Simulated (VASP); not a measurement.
# CdC2 in VASP: a series of runs, part 2 of 2

VASP 6.6.1. Earlier steps stand in the parts before.

## Step 3: Single point, PBE (species swapped into a sheet of the MB2-top type)

File INCAR:

```
SYSTEM = CdC2
ALGO = Fast
DIPOL = 0.5 0.5 0.246
EDIFF = 1E-6
ENCUT = 520
GGA = PE
IDIPOL = 3
ISIF = 2
ISMEAR = 0
LASPH = .True.
LCHARG = .False.
LDIPOL = .True.
LREAL = .False.
LWAVE = .False.
NBANDS = 17
NELM = 100
PREC = Accurate
SIGMA = 0.1
```

File KPOINTS:

```
k-points
0
Gamma
  24 24 1
  0 0 0
```

File POSCAR:

```
CdC2
1.0
    2.6026672169      0.0000000000      0.0000000000
   -1.3013336085      2.2539759274      0.0000000000
    0.0000000000      0.0000000000     30.1278531766
Cd C
1 2
Direct
    0.0000000000      1.0000000000      0.3372180961
    0.3333333333      0.6666666667      0.2000306285
    0.6666666667      0.3333333333      0.2000306285
```

Potentials or basis: VASP PAW PBE potentials, release 64 (Cd, C).

The run is started by

```
$ cat potpaw_PBE.64/Cd/POTCAR potpaw_PBE.64/C/POTCAR > POTCAR
$ mpirun -np 1 vasp_std > vasp.out
```

OUTCAR:

```text
SYSTEM = CdC2
   EDIFF = 1E-6
   ENCUT = 520
   GGA = PE
   ISIF = 2
   ISMEAR = 0
   LASPH = .True.
   LREAL = .False.
   NELM = 100
   PREC = Accurate

 ion  position               nearest neighbor table
   1  0.000  0.000  0.337-
   2  0.333  0.667  0.200-   3 1.50   3 1.50   3 1.50
   3  0.667  0.333  0.200-   2 1.50   2 1.50   2 1.50

  LATTYP: Found a hexagonal cell.
 ALAT       =     2.6026672169
 C/A-ratio  =    11.5757608122

  Lattice vectors:

 A1 = (   2.6026672169,   0.0000000000,   0.0000000000)
 A2 = (  -1.3013336085,   2.2539759274,   0.0000000000)
 A3 = (   0.0000000000,   0.0000000000,  30.1278531766)

Analysis of symmetry for initial positions (statically):
=====================================================================
 Subroutine PRICEL returns:
 Original cell was already a primitive cell.

 Routine SETGRP: Setting up the symmetry group for a
 hexagonal supercell.

 Subroutine GETGRP returns: Found 12 space group operations
 (whereof 12 operations were pure point group operations)
 out of a pool of 24 trial point group operations.

The static configuration has the point symmetry C_6v.

Analysis of symmetry for dynamics (positions and initial velocities):
=====================================================================
 Subroutine PRICEL returns:
 Original cell was already a primitive cell.

 Routine SETGRP: Setting up the symmetry group for a
 hexagonal supercell.

 Subroutine GETGRP returns: Found 12 space group operations
 (whereof 12 operations were pure point group operations)
 out of a pool of 24 trial point group operations.

The dynamic configuration has the point symmetry C_6v.

 Subroutine INISYM returns: Found 12 space group operations
 (whereof 12 operations are pure point group operations),
 and found     1 'primitive' translations

----------------------------------------------------------------------------------------

                                     Primitive cell

[... 119 lines left out ...]
   AEXX    =    0.0000 exact exchange contribution
   IVDW    =     0    specifies the selected vdW correction
   LEPSILON=     F    determine dielectric tensor
   LRPA    =     F    only Hartree local field effects (RPA)
 non-spin polarized calculation
 RMM-DIIS sequential band-by-band and
 Gauss-broadening in eV      SIGMA  =   0.10
  energy-cutoff  :      520.00
  volume of cell :      176.74
 maximum number of plane-waves:      4815
 NGX is ok and might be reduce to    20
   NGX =  9   NGY =  9   NGZ =113

 number of electron      19.9999994 magnetization

 dipolmoment           0.000000      0.000000     -0.008700 electrons x Angstroem

 Free energy of the ion-electron system (eV)
  ---------------------------------------------------
  ext. energy  EPLUGINS =         0.00000000
  ---------------------------------------------------
  free energy    TOTEN  =       -18.03676446 eV

  energy without entropy =      -18.03090696  energy(sigma->0) =      -18.03383571

 E-fermi :  -2.3160     XC(G=0):  -2.8689

 val. band max:       -2.3245298560   @ k =   0.3750   0.1667   0.0000
 cond. band min:      -2.3061359732   @ k =   0.2917   0.2500   0.0000
 fundamental gap:      0.0183938828
 Fermi energy:        -2.3160065498

 k-point     1 :       0.0000    0.0000    0.0000
  band No.  band energies     occupation
      1     -21.0509      2.00000
      2     -13.5307      2.00000
      3     -12.1548      2.00000
      4     -12.1548      2.00000
      5     -10.6964      2.00000
      6     -10.6964      2.00000
[... 457 lines left out ...]
      4     -12.4972      2.00000
      5     -11.0721      2.00000
      6     -10.8914      2.00000
[... 9 lines left out ...]
     16       7.4658      0.00000
     17       8.0762      0.00000

 [... further k-points ...]

------------------------ aborting loop because EDIFF is reached ----------------------------------------

 vacuum level on the upper side and lower side of the slab       (xc-potential included)        -0.141         0.122

  FORCE on cell =-STRESS in cart. coord.  units (eV):
  Direction    XX          YY          ZZ          XY          YZ          ZX
  --------------------------------------------------------------------------------------
  -------------------------------------------------------------------------------------
  Total       -0.7938044     -0.7938044      0.0895623      0.0000000      0.0000000      0.0000000
  in kB       -7.1959478     -7.1959478      0.8118945      0.0000000      0.0000000      0.0000000
  external PRESSURE =      -4.5266671 kB  Pullay stress =       0.0000000 kB

 VOLUME and BASIS-vectors are now :
 -----------------------------------------------------------------------------
  energy-cutoff  :      520.00
  volume of cell :      176.74
      direct lattice vectors                 reciprocal lattice vectors
     2.602667217  0.000000000  0.000000000     0.384221230  0.221830231  0.000000000
    -1.301333609  2.253975927  0.000000000     0.000000000  0.443660461  0.000000000
     0.000000000  0.000000000 30.127853177     0.000000000  0.000000000  0.033191877

 POSITION                                       TOTAL-FORCE (eV/Angst)
 -----------------------------------------------------------------------------------
      0.00000      0.00000     10.15966        -0.000000      0.000000      0.025598
     -0.00000      1.50265      6.02649         0.000000      0.000000     -0.012799
      1.30133      0.75133      6.02649        -0.000000     -0.000000     -0.012799
 -----------------------------------------------------------------------------------
    total drift:                                0.000000      0.000000      0.001413

  FREE ENERGIE OF THE ION-ELECTRON SYSTEM (eV)
  ---------------------------------------------------
  free  energy   TOTEN  =       -18.0367644596 eV

  energy  without entropy=      -18.0309069598  energy(sigma->0) =      -18.03383571

 vacuum level on the upper side and lower side of the slab         1.634         1.902
```

OSZICAR:

```text
N       E                     dE             d eps       ncg     rms          rms(c)
DAV:   1     0.142228436183E+03    0.14223E+03   -0.79944E+03  2074   0.896E+02
DAV:   2    -0.864872572565E+01   -0.15088E+03   -0.14124E+03  2653   0.230E+02
DAV:   3    -0.195242884036E+02   -0.10876E+02   -0.10591E+02  2551   0.665E+01
[... 17 lines left out ...]
RMM:  21    -0.180367546531E+02   -0.16291E-04   -0.91087E-07  1899   0.311E-03    0.151E-03
RMM:  22    -0.180367614530E+02   -0.67998E-05   -0.51455E-07  1596   0.205E-03    0.329E-04
RMM:  23    -0.180367630340E+02   -0.15810E-05   -0.86103E-08  1401   0.131E-03    0.389E-04
RMM:  24    -0.180367640638E+02   -0.10298E-05   -0.19176E-08  1302   0.113E-03    0.197E-04
RMM:  25    -0.180367644596E+02   -0.39589E-06   -0.16287E-08  1265   0.109E-03
   1 F= -.18036764E+02 E0= -.18033836E+02  d E =-.585750E-02
```

stdout:

```text
POSCAR found type information on POSCAR CdC
 POSCAR found :  2 types and       3 ions
 scaLAPACK will be used
 LDA part: xc-table for (Slater+PW92), standard interpolation
 POSCAR, INCAR and KPOINTS ok, starting setup
 FFT: planning ... GRIDC
 FFT: planning ... GRID_SOFT
 FFT: planning ... GRID
 WAVECAR not read
 entering main loop
```

Wall time 5.2 min (1 thread of Intel Xeon Platinum 8488C (Sapphire Rapids), shared host); peak memory 0.39 GiB.

Results:

- Free energy: -18.0368 eV
- Largest force: 0.026 eV/Å
- Band gap on the k mesh: none (metal or under the smearing width)

Forces in eV/Å, atoms in the order of the input:
```
Cd   0.000  0.000  0.026
C    0.000  0.000 -0.013
C    0.000  0.000 -0.013
```

Levels at points of the mesh, in eV from the Fermi level:
```csv
k point,band 8,band 9,band 10,band 11,band 12,band 13
"(0.00, 0.00, 0.00)",-6.98,-3.54,-3.54,-1.46,3.30,3.68
"(0.50, 0.00, 0.00)",-6.44,-2.56,-0.80,1.05,2.83,5.38
```

## Step 4: Single point, PBE (species swapped into a sheet of the MB2-top type)

File INCAR:

```
PREC = Accurate ; ENCUT = 520
EDIFF = 1E-7 ; ISMEAR = 0
SIGMA = 0.1 ; LREAL = False
LASPH = True ; NELM = 100
ALGO = Normal ; ISIF = 2
LWAVE = False ; LCHARG = False
LDIPOL = True ; IDIPOL = 3
DIPOL = 0.5 0.5 0.494 ; GGA = PE
NBANDS = 17
```

File KPOINTS:

```
Automatic mesh
0
Gamma
  6 6 1
```

File POSCAR:

```
CdC2
1.0
    3.0363944400      0.0000000000      0.0000000000
   -1.5181972200      2.6295947200      0.0000000000
    0.0000000000      0.0000000000     15.0000000000
Cd C
1 2
Direct
    0.0000000000      0.0000000000      0.5191570600
    0.3333333300      0.6666666700      0.4808429400
    0.6666666700      0.3333333300      0.4808429400
```

The run is started by

```
$ cat potpaw_PBE.64/Cd/POTCAR potpaw_PBE.64/C/POTCAR > POTCAR
$ mpirun -np 1 vasp_std > vasp.out
```

Run time: 30 s. Hardware: 1 thread of Intel Xeon Platinum 8488C (Sapphire Rapids), shared host; peak memory 0.24 GiB.

The run converged. Its results:

| Property | Result |
| --- | --- |
| Free energy | -1.4637 eV |
| Largest force | 13.287 eV/Å |
| Band gap on the k mesh | none (metal or under the smearing width) |

Forces in eV/Å, atoms in the order of the input:
```
Cd   0.000  0.000 13.287
C    0.000  0.000 -6.644
C    0.000  0.000 -6.644
```

Levels at points of the mesh, in eV from the Fermi level:
| k point | band 8 | band 9 | band 10 | band 11 | band 12 | band 13 |
| --- | --- | --- | --- | --- | --- | --- |
| (0.00, 0.00, 0.00) | -3.11 | -2.11 | -2.11 | -0.06 | 1.69 | 1.69 |
| (0.50, 0.00, 0.00) | -7.16 | -3.90 | -2.19 | 0.74 | 3.61 | 4.94 |

Caveat: the k mesh is coarse (spacing up to 0.40 Å⁻¹), so the values aren't converged.
